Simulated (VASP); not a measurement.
# MnS with r2SCAN: from relaxation to properties, part 4 of 7

What structure does MnS take at this level, and what are its properties? The start is a computed cell from the Materials Project.

VASP 6.6.1, plane waves and PAW; the level of theory is named at each step.

So far, gap on the k-mesh (eV): step 3 (magnetic order: antiferromagnetic within the cell) 1.70; step 4 (magnetic order: antiferromagnetic, q = (0, 0, 1/2)) 0.809.

## (8) Relaxing cell and atoms (r2SCAN)

This step: r2SCAN, spin-polarised from an antiferromagnetic start; plane waves and PAW (Mn_pv, S) (VASP 6.6.1).

System of this step: MnS. The structure is trigonal, space group R-3m (No. 166). Conventional cell: a = 3.660 Å, b = 3.660 Å, c = 8.913 Å, α = 90.00°, β = 90.00°, γ = 120.00°. Nearest to Mn lie 6 S at 2.58 Å. S has 6 Mn at 2.58 Å nearest. Farther neighbours and most contacts between anions are not listed.

Properties are meant for the cell that this level of theory prefers, so cell and atoms are relaxed first (ISIF = 3) until forces and stress are small; EDIFFG sets the threshold.

The input, INCAR:

```
SYSTEM = MnS
PREC = Accurate
ENCUT = 400
EDIFF = 1E-06
NELM = 100
ISMEAR = 0
SIGMA = 0.05
LREAL = .FALSE.
ALGO = Normal
METAGGA = R2SCAN
LASPH = .TRUE.
NBANDS = 27
ISPIN = 2
MAGMOM = 4.34 -4.34 0 0
LMAXMIX = 4
LORBIT = 11
LWAVE = .FALSE.
LCHARG = .FALSE.
KPAR = 8
IBRION = 2
NSW = 60
ISIF = 3
EDIFFG = -0.01
```

The input, POSCAR:

```
MnS
1.0
   -3.6599920274      0.0000000000      0.0000000000
    1.8299960137     -3.1696460735      0.0000000000
    1.8299960137      1.0565486912      5.9418405555
Mn S
2 2
Direct
    0.0000000000      0.0000000000      0.0000000000
    0.0000000000      0.5000000000      0.5000000000
    0.4999991000      0.7499995500      0.2499986500
    0.5000009000      0.2500004500      0.7500013500
```

The input, KPOINTS:

```
Automatic mesh
0
Gamma
8 8 8
0 0 0
```

PAW data sets: Mn_pv and S (PBE family, release 64).

Run with:

```sh
> mpirun -np 8 vasp_std
```

The log of the run:

```text
[... set-up lines as in an earlier step ...]
 entering main loop
       N       E                     dE             d eps       ncg     rms          rms(c)
DAV:   1     0.320038699206E+03    0.32004E+03   -0.18901E+04  7780   0.130E+03
DAV:   2    -0.321136928562E+02   -0.35215E+03   -0.34094E+03  7108   0.394E+02
DAV:   3    -0.578646136347E+02   -0.25751E+02   -0.25322E+02  8455   0.111E+02
DAV:   4    -0.585498721747E+02   -0.68526E+00   -0.68315E+00  8038   0.181E+01
DAV:   5    -0.585629182647E+02   -0.13046E-01   -0.13043E-01  8411   0.282E+00    0.161E+01
DAV:   6    -0.496829400176E+02    0.88800E+01   -0.25128E+01  8214   0.508E+01    0.184E+01
DAV:   7    -0.500197076532E+02   -0.33677E+00   -0.22086E+00  7445   0.124E+01    0.112E+01
DAV:   8    -0.499789742066E+02    0.40733E-01   -0.32336E-01  8607   0.712E+00    0.631E+00
DAV:   9    -0.499925499534E+02   -0.13576E-01   -0.11875E-01  7505   0.337E+00    0.113E+00
DAV:  10    -0.499911472371E+02    0.14027E-02   -0.29701E-02  7729   0.200E+00    0.308E-01
DAV:  11    -0.499917475548E+02   -0.60032E-03   -0.32438E-03  8611   0.426E-01    0.121E-01
DAV:  12    -0.499918660692E+02   -0.11851E-03   -0.33640E-04  7530   0.137E-01    0.683E-02
DAV:  13    -0.499921234092E+02   -0.25734E-03   -0.93042E-05  7873   0.563E-02    0.615E-02
DAV:  14    -0.499921049330E+02    0.18476E-04   -0.47042E-06  8098   0.191E-02    0.369E-02
DAV:  15    -0.499921048033E+02    0.12962E-06   -0.91861E-06  7813   0.232E-02
   1 F= -.49992105E+02 E0= -.49992105E+02  d E =-.499921E+02  mag=     0.0000
 curvature:   0.00 expect dE= 0.000E+00 dE for cont linesearch  0.000E+00
 trial: gam= 0.00000 g(F)=  0.266E-40 g(S)=  0.214E-02 ort = 0.000E+00 (trialstep = 0.100E+01)
 search vector abs. value=  0.214E-02
 bond charge predicted
       N       E                     dE             d eps       ncg     rms          rms(c)
DAV:   1    -0.500278686936E+02   -0.35764E-01   -0.68950E-01  7350   0.101E+01    0.190E+00
DAV:   2    -0.499904218714E+02    0.37447E-01   -0.11182E-01  7443   0.463E+00    0.163E+00
DAV:   3    -0.499945441011E+02   -0.41222E-02   -0.81611E-03  7491   0.619E-01    0.402E-01
DAV:   4    -0.499938703451E+02    0.67376E-03   -0.18932E-03  7883   0.320E-01    0.226E-01
DAV:   5    -0.499934271886E+02    0.44316E-03   -0.97275E-04  7374   0.195E-01    0.136E-01
DAV:   6    -0.499933877286E+02    0.39460E-04   -0.12155E-04  7595   0.964E-02    0.700E-02
DAV:   7    -0.499932561633E+02    0.13157E-03   -0.63602E-05  7497   0.793E-02    0.284E-02
DAV:   8    -0.499932699571E+02   -0.13794E-04   -0.11420E-05  7818   0.274E-02    0.628E-03
DAV:   9    -0.499932681717E+02    0.17854E-05   -0.56116E-07  4020   0.573E-03    0.484E-03
DAV:  10    -0.499932647459E+02    0.34258E-05   -0.18705E-07  3864   0.438E-03    0.127E-03
DAV:  11    -0.499932634874E+02    0.12585E-05   -0.44814E-08  3762   0.218E-03    0.238E-04
DAV:  12    -0.499932637816E+02   -0.29425E-06   -0.90428E-09  3702   0.772E-04
   2 F= -.49993264E+02 E0= -.49993264E+02  d E =-.115898E-02  mag=    -0.0000
[...]
3 F= -.49993275E+02 E0= -.49993275E+02  d E =-.116985E-02  mag=    -0.0000
 curvature:  -0.29 expect dE=-0.208E-04 dE for cont linesearch -0.207E-04
 ZBRENT: interpolating
 opt :   0.7207  next Energy=   -49.993301 (dE=-0.120E-02)
 bond charge predicted
       N       E                     dE             d eps       ncg     rms          rms(c)
DAV:   1    -0.499939114762E+02   -0.63600E-03   -0.12099E-02  7350   0.134E+00    0.252E-01
DAV:   2    -0.499934744552E+02    0.43702E-03   -0.19844E-03  7467   0.626E-01    0.220E-01
DAV:   3    -0.499932456775E+02    0.22878E-03   -0.13739E-04  7491   0.790E-02    0.538E-02
DAV:   4    -0.499931913795E+02    0.54298E-04   -0.33693E-05  7900   0.420E-02    0.301E-02
DAV:   5    -0.499932121384E+02   -0.20759E-04   -0.17157E-05  7372   0.257E-02    0.180E-02
DAV:   6    -0.499932149173E+02   -0.27790E-05   -0.19827E-06  5190   0.130E-02    0.955E-03
DAV:   7    -0.499932321644E+02   -0.17247E-04   -0.11385E-06  3854   0.107E-02    0.380E-03
DAV:   8    -0.499932315732E+02    0.59119E-06   -0.19283E-07  3636   0.392E-03
   4 F= -.49993232E+02 E0= -.49993232E+02  d E =-.112677E-02  mag=    -0.0000
 curvature:  -0.36 expect dE=-0.175E-06 dE for cont linesearch -0.186E-07
 trial: gam= 0.00513 g(F)=  0.665E-41 g(S)=  0.485E-06 ort =-0.105E-04 (trialstep = 0.944E+00)
 search vector abs. value=  0.433E-06
 reached required accuracy - stopping structural energy minimisation
```

It took 3.9 min on 8 MPI ranks of AMD EPYC 7R43, shared host; peak memory 2.1 GiB; 31 min of CPU time.

OUTCAR, selected parts (step 8):

```text
   NELECT =      38.0000    total number of electrons

 E-fermi :   6.6147

 spin component 1
 k-point     1 :       0.0000    0.0000    0.0000
  band No.  band energies     occupation
    ...
     15       5.0237      1.00000
     16       5.0237      1.00000
     17       5.0826      1.00000
     18       5.1456      1.00000
     19       5.1459      1.00000
     20       8.6156      0.00000
     21       8.6164      0.00000
     22       8.7245      0.00000
     23      10.0023      0.00000
     24      10.0024      0.00000
    ...

 k-point     2 :       0.1250    0.0000    0.0000
  band No.  band energies     occupation
    ...
     15       4.0924      1.00000
     16       4.4207      1.00000
     17       4.4724      1.00000
     18       5.6675      1.00000
     19       5.7408      1.00000
     20       8.5104      0.00000
     21       8.7838      0.00000
     22       8.7871      0.00000
     23       9.5689      0.00000
     24       9.5842      0.00000
    ...

  Total       -0.0011599     -0.0011599      0.0061230      0.0000000      0.0000000      0.0000000
  in kB       -0.0271315     -0.0271315      0.1432245      0.0000000      0.0000000      0.0000000
  external PRESSURE =       0.0296538 kB  Pullay stress =       0.0000000 kB

 POSITION                                       TOTAL-FORCE (eV/Angst)
 -----------------------------------------------------------------------------------
     -0.00000     -0.00000      0.00000        -0.000000      0.000000     -0.000000
      1.82607     -1.05428      2.96483        -0.000000     -0.000000      0.000000
      0.00000     -2.10856      1.48241         0.000000     -0.000000     -0.000000
     -0.00000      0.00000      4.44725        -0.000000     -0.000000     -0.000000
 -----------------------------------------------------------------------------------
    total drift:                                0.000000      0.000000      0.000000

  FREE ENERGIE OF THE ION-ELECTRON SYSTEM (eV)
  ---------------------------------------------------
  free  energy   TOTEN  =       -49.9932315732 eV

  energy  without entropy=      -49.9932315732  energy(sigma->0) =      -49.99323157

 reached required accuracy - stopping structural energy minimisation

 magnetization (x)
# of ion       s       p       d       tot
------------------------------------------
    1        0.016   0.015   4.307   4.338
    2       -0.016  -0.015  -4.307  -4.338
    3        0.000   0.000   0.000   0.000
    4        0.000   0.000   0.000   0.000
--------------------------------------------------
tot          0.000   0.000   0.000   0.000

[... 7 parts as in an earlier step ...]

[... 15 further parts left out ...]
```

CONTCAR:

```
MnS
   1.00000000000000
    -3.6521368004146186    0.0000000000000000    0.0000000000000000
     1.8260684002073093   -3.1628432473773742    0.0000000000000365
     1.8260684002073093    1.0542810824923181    5.9296592903947651
  Mn              S
     2     2
Direct
     0.0000000000000000    0.0000000000000000    0.0000000000000000
     0.0000000000000000    0.5000000000000000    0.5000000000000000
     0.4999990999999966    0.7499995499999983    0.2499986500000020
     0.5000009000000034    0.2500004500000017    0.7500013499999980
```

The magnetic order is the lowest of the few collinear ones that converged above; longer or canted patterns were not tried. The run keeps the 12 symmetry operations of its start, so it cannot find a distortion of lower symmetry.

Relaxation path:

| step | energy less that of the first step (eV) | largest force (eV/Å) | pressure (GPa) | volume (Å³) |
| --- | --- | --- | --- | --- |
| 1 | 0.0000 | 0.0000 | -0.57 | 68.93 |
| 2 | -0.0012 | 0.0000 | 0.21 | 68.33 |
| 3 | -0.0012 | 0.0000 | 0.10 | 68.41 |
| 4 | -0.0011 | 0.0000 | 0.00 | 68.49 |

```
conventional cell, symmetrised  before  after  change
                         a (Å)   3.660  3.652  -0.2 %
                         b (Å)   3.660  3.652  -0.2 %
                         c (Å)   8.913  8.894  -0.2 %
              volume (Å³/atom)   17.23  17.12  -0.6 %
```

The relaxed structure:

```xyz
4
Lattice="-3.6521 0.0000 0.0000 1.8261 -3.1628 0.0000 1.8261 1.0543 5.9297" Properties=species:S:1:pos:R:3 pbc="T T T"
Mn    0.0000    0.0000    0.0000
Mn    1.8261   -1.0543    2.9648
S     0.0000   -2.1086    1.4824
S     0.0000    0.0000    4.4473
```

This step gave:

```
electrons                       : 38
bands                           : 27
irreducible k-points            : 65
symmetry operations             : 12
free energy (TOTEN)             : -49.99 eV
Fermi energy                    : 6.615 eV
pressure                        : 0.002965 GPa
valence top at k                : 0, 0, 0.5
conduction bottom at k          : 0.5, 0, 0
least direct gap at k           : 0.5, 0, 0
SCF cycles over all ionic steps : 43
gap on the k-mesh               : 1.673 eV
least direct gap on the k-mesh  : 2.119 eV
```

Spin moment in the PAW sphere by atom:

| atom | spin moment in the PAW sphere (μB) |
| --- | --- |
| Mn1 | 4.34 |
| Mn2 | -4.34 |
| S3 | 0.00 |
| S4 | 0.00 |

It ends with forces that vanish by symmetry and a pressure of 0.00 GPa.

## (9) Single point with fields (r2SCAN)

A single point on the relaxed cell gives a clean self-consistent state, with density, ELF and potential written out.

Changes to INCAR since step 8:

```diff
@@ -17,7 +17,5 @@
 LWAVE = .FALSE.
-LCHARG = .FALSE.
-KPAR = 8
-IBRION = 2
-NSW = 60
-ISIF = 3
-EDIFFG = -0.01
+LCHARG = .TRUE.
+ISIF = 2
+LELF = .TRUE.
+LVHAR = .TRUE.
```

The input, POSCAR:

```
MnS
1.0
   -3.6521368004      0.0000000000      0.0000000000
    1.8260684002     -3.1628432474      0.0000000000
    1.8260684002      1.0542810825      5.9296592904
Mn S
2 2
Direct
    0.0000000000      0.0000000000      0.0000000000
    0.0000000000      0.5000000000      0.5000000000
    0.4999991000      0.7499995500      0.2499986500
    0.5000009000      0.2500004500      0.7500013500
```

KPOINTS is that of step 8.

Run with:

```sh
> mpirun -np 8 vasp_std
```

The log of the run:

```text
[banner, memory and clock lines left out]
running    8 mpi-ranks, on    1 nodes
 distrk:  each k-point on    8 cores,    1 groups
 distr:  one band on    1 cores,    8 groups

 POSCAR found type information on POSCAR MnS
 POSCAR found :  2 types and       4 ions
 [... a notice as in an earlier step ...]

 [... a notice as in an earlier step ...]

 LDA part: xc-table for (None), standard interpolation
|                                                                             |
|           W    W    AA    RRRRR   N    N  II  N    N   GGGG   !!!           |
|           W    W   A  A   R    R  NN   N  II  NN   N  G    G  !!!           |
|           W    W  A    A  R    R  N N  N  II  N N  N  G       !!!           |
|           W WW W  AAAAAA  RRRRR   N  N N  II  N  N N  G  GGG   !            |
|           WW  WW  A    A  R   R   N   NN  II  N   NN  G    G                |
|           W    W  A    A  R    R  N    N  II  N    N   GGGG   !!!           |
|                                                                             |
|     The number of bands has been changed from the values supplied in        |
|     The orbitals not found in the WAVECAR file will be initialized with     |
|     random numbers, which is usually adequate. For correlated               |
|     calculations, however, you should redo the groundstate calculation.     |
|     I found NBANDS = 27. Now, NBANDS = 32.                                  |
|                                                                             |

 POSCAR, INCAR and KPOINTS ok, starting setup
 FFT: planning ... GRIDC
 FFT: planning ... GRID_SOFT
 FFT: planning ... GRID
 WAVECAR not read
 entering main loop
       N       E                     dE             d eps       ncg     rms          rms(c)
DAV:   1     0.325653878153E+03    0.32565E+03   -0.18213E+04  8984   0.110E+03
DAV:   2    -0.350525459207E+02   -0.36071E+03   -0.34309E+03  8752   0.351E+02
DAV:   3    -0.581279816787E+02   -0.23075E+02   -0.22770E+02 10104   0.978E+01
DAV:   4    -0.585459406765E+02   -0.41796E+00   -0.41750E+00  9136   0.136E+01
DAV:   5    -0.585541882893E+02   -0.82476E-02   -0.82471E-02 10008   0.203E+00    0.162E+01
DAV:   6    -0.497104259013E+02    0.88438E+01   -0.17263E+01  8440   0.429E+01    0.188E+01
DAV:   7    -0.500168589627E+02   -0.30643E+00   -0.18509E+00  8648   0.103E+01    0.113E+01
DAV:   8    -0.499813517613E+02    0.35507E-01   -0.25148E-01 10008   0.582E+00    0.641E+00
DAV:   9    -0.499928204047E+02   -0.11469E-01   -0.11237E-01  9192   0.287E+00    0.107E+00
DAV:  10    -0.499907445626E+02    0.20758E-02   -0.27174E-02  9600   0.173E+00    0.276E-01
DAV:  11    -0.499913650231E+02   -0.62046E-03   -0.19449E-03  9336   0.301E-01    0.113E-01
DAV:  12    -0.499916440890E+02   -0.27907E-03   -0.22920E-04  9040   0.113E-01    0.755E-02
DAV:  13    -0.499917102939E+02   -0.66205E-04   -0.52449E-05  9640   0.426E-02    0.579E-02
DAV:  14    -0.499917780160E+02   -0.67722E-04   -0.74553E-06  9328   0.231E-02    0.230E-02
DAV:  15    -0.499917933768E+02   -0.15361E-04   -0.46234E-06  8848   0.152E-02    0.846E-03
DAV:  16    -0.499918028685E+02   -0.94917E-05   -0.39517E-07  4840   0.446E-03    0.241E-03
DAV:  17    -0.499918004910E+02    0.23775E-05   -0.52724E-08  4424   0.161E-03    0.189E-03
DAV:  18    -0.499917986724E+02    0.18186E-05   -0.16794E-08  4352   0.110E-03    0.419E-04
DAV:  19    -0.499917982960E+02    0.37643E-06   -0.63591E-09  4408   0.531E-04
   1 F= -.49991798E+02 E0= -.49991798E+02  d E =-.119211E-10  mag=    -0.0000
```

Wall time 1.8 min (8 MPI ranks); peak memory 0.91 GiB; 14 min of CPU time.

Parts of OUTCAR (step 9):

```text
   ENCUT  =  400.0 eV  29.40 Ry    5.42 a.u.   5.96  5.96 10.26*2*pi/ulx,y,z

   NELECT =      38.0000    total number of electrons

 E-fermi :   6.4900

 spin component 1
 k-point     1 :       0.0000    0.0000    0.0000
  band No.  band energies     occupation
    ...
     15       5.0237      1.00000
     16       5.0237      1.00000
     17       5.0827      1.00000
     18       5.1457      1.00000
     19       5.1460      1.00000
     20       8.6157      0.00000
     21       8.6164      0.00000
     22       8.7246      0.00000
     23      10.0024      0.00000
     24      10.0025      0.00000
    ...

 k-point     2 :       0.1250    0.0000   -0.0000
  band No.  band energies     occupation
    ...
     15       4.0925      1.00000
     16       4.4208      1.00000
     17       4.4725      1.00000
     18       5.6676      1.00000
     19       5.7408      1.00000
     20       8.5105      0.00000
     21       8.7838      0.00000
     22       8.7871      0.00000
     23       9.5690      0.00000
     24       9.5843      0.00000
    ...

  Total       -0.0044037     -0.0044037      0.0024969      0.0000000      0.0000000      0.0000000
  in kB       -0.1030093     -0.1030093      0.0584054      0.0000000      0.0000000      0.0000000
  external PRESSURE =      -0.0492044 kB  Pullay stress =       0.0000000 kB

 POSITION                                       TOTAL-FORCE (eV/Angst)
 -----------------------------------------------------------------------------------
      0.00000      0.00000      0.00000         0.000000     -0.000000     -0.000000
      1.82607     -1.05428      2.96483        -0.000000     -0.000000      0.000000
      0.00000     -2.10856      1.48241         0.000000      0.000000     -0.000000
     -0.00000      0.00000      4.44725         0.000000      0.000000     -0.000000
 -----------------------------------------------------------------------------------
    total drift:                                0.000000      0.000000      0.000000

  FREE ENERGIE OF THE ION-ELECTRON SYSTEM (eV)
  ---------------------------------------------------
  free  energy   TOTEN  =       -49.9917982960 eV

  energy  without entropy=      -49.9917982959  energy(sigma->0) =      -49.99179830

[... 7 parts as in an earlier step ...]

[... 15 further parts left out ...]
```

With spin, VASP writes an ELF for each channel.

This step gave:

```
SCF cycles   : 19
bands        : 32
Fermi energy : 6.49 eV
pressure     : -0.004920 GPa
```

Valence electrons inside each PAW sphere by angular momentum. Sphere charges, by row:

| atom | s (e) | p (e) | d (e) | tot (e) |
| --- | --- | --- | --- | --- |
| Mn1 | 0.221 | 6.166 | 4.936 | 11.32 |
| Mn2 | 0.221 | 6.166 | 4.936 | 11.32 |
| S3 | 1.311 | 2.478 | 0 | 3.789 |
| S4 | 1.311 | 2.478 | 0 | 3.789 |

Spin density in the bc plane at fractional x = 0.000, with atoms of Mn within 0.2 Å of it.

Ten even steps from '0' (-6.8 e/Å³) to '9' (6.8 e/Å³), each cell a mean:
```
87655554555568
66555544555556
55555544555555
55555544455555
55555444455555
55554444444555
44444444444444
44444444444444
54444444444444
54444433444444
54444321244444
44444300134444
44444311234444
54444433344444
54444444444444
54444444444444
44444444444444
55544444444455
55555444445555
55555544455555
55555544455555
65555544555556
87555554555567
98655554555568
```
Columns run along b (3.7 Å), rows up along c (6.3 Å). Atoms in or near the plane, at fractional coordinates: Mn at (0.00, 0.00), Mn at (0.50, 0.50).

Electrostatic potential energy in the bc plane at fractional x = 0.000, with atoms of Mn within 0.2 Å of it. With pseudopotentials it is smooth inside the atoms' cores, unlike the true potential.

Ten even steps from '_' (-50 eV) to '@' (3 eV), each cell a mean:
```
____::++%%@@@@@@@@@@%%==..__
..::==##@@@@@@@@@@@@%%**--..
====**%%@@@@@@@@@@@@@@%%**==
%%%%@@@@@@@@@@@@@@@@@@@@%%%%
@@@@@@@@@@@@@@@@@@@@@@@@@@@@
@@@@@@@@@@@@@@@@@@@@@@@@@@@@
@@@@@@@@@@@@@@@@@@@@@@@@@@@@
@@@@@@@@@@@@%%%%%%@@@@@@@@@@
@@@@@@@@%%##++++**##@@@@@@@@
@@@@@@%%**==::..::==##@@@@@@
@@@@@@%%++::______::++%%@@@@
@@@@@@##==..______::++%%@@@@
@@@@@@%%==..______::++%%@@@@
@@@@@@%%**--....::==##@@@@@@
@@@@@@@@%%**======**%%@@@@@@
@@@@@@@@@@%%%%%%%%@@@@@@@@@@
@@@@@@@@@@@@@@@@@@@@@@@@@@@@
@@@@@@@@@@@@@@@@@@@@@@@@@@@@
@@@@@@@@@@@@@@@@@@@@@@@@@@@@
%%%%@@@@@@@@@@@@@@@@@@@@@@%%
++**##@@@@@@@@@@@@@@@@%%##**
..::==##@@@@@@@@@@@@@@**==::
____::**%%@@@@@@@@@@%%==::__
____..++%%@@@@@@@@@@%%==..__
```
Columns run along b (3.7 Å; values clipped at the 3rd and 97th percentile), rows up along c (6.3 Å). Atoms in or near the plane, at fractional coordinates: Mn at (0.00, 0.00), Mn at (0.50, 0.50).

ELF of down spins in the bc plane at fractional x = 0.000, with atoms of Mn within 0.2 Å of it. It is the smooth field of the valence electrons, not physical close to the nuclei.

Ten even steps from '0' (0.00) to '9' (0.35), each cell a mean:
```
00000000000000
00000000000000
00000000000000
00000000000000
00000000000000
00000001100000
00013987982000
00065222235400
00182221222900
00732100011460
02521100011430
13621000011361
01432000002241
00731100012451
00362211222720
00084122125700
00014976875000
00000333220000
00000100000000
00000000000000
00000000000000
00000000000000
00000000000000
00000000000000
```
Columns run along b (3.7 Å), rows up along c (6.3 Å). Atoms in or near the plane, at fractional coordinates: Mn at (0.00, 0.00), Mn at (0.50, 0.50).

In this run the pressure is 0.00 GPa, small enough to go on.

(Part 4 of 7 ends here.)

[Lines on the potential files, build, host, timing and source positions are cut from VASP's logs without a mark.]

[Logs are printed without paths, hosts, clocks, repeated set-up lines and the standing remarks that a program may print on its own settings, such as how far it seeks lower states.]

[Hosts, paths, dates, database ids (printed as entryN), source tags and the programs' standing remarks are cut or masked in the printed files.]

[A measured line is paired with the nearest computed mode of its activity, which favours agreement.]

[In band tables of VASP the shares of atoms and orbitals are scaled to a sum of 1 inside the atoms' spheres.]
